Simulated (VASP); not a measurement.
Method: PBE GGA, VASP's PBE PAW potentials (set 64) (plane waves; VASP).

Gaps are without spin-orbit coupling.

Problem. Order these relaxed crystals by band gap, smallest first: FeS2, Pa-3 (205); BeSe, F-43m (216); 4H-SiC, P6_3mc (186); bulk PtSe2, P-3m1 (164). The cells were relaxed without a dispersion correction, which stretched PtSe2's c axis from 5.08 to 6.06 Å.

Solution. FeS2, Pa-3 (205) (0.45 eV), PtSe2, P-3m1 (164) (0.57 eV), SiC, P6_3mc (186) (2.22 eV), BeSe, F-43m (216) (2.67 eV). PtSe2's gap belongs to the over-stretched layer spacing: at its real spacing, bulk PtSe2 is a semimetal.
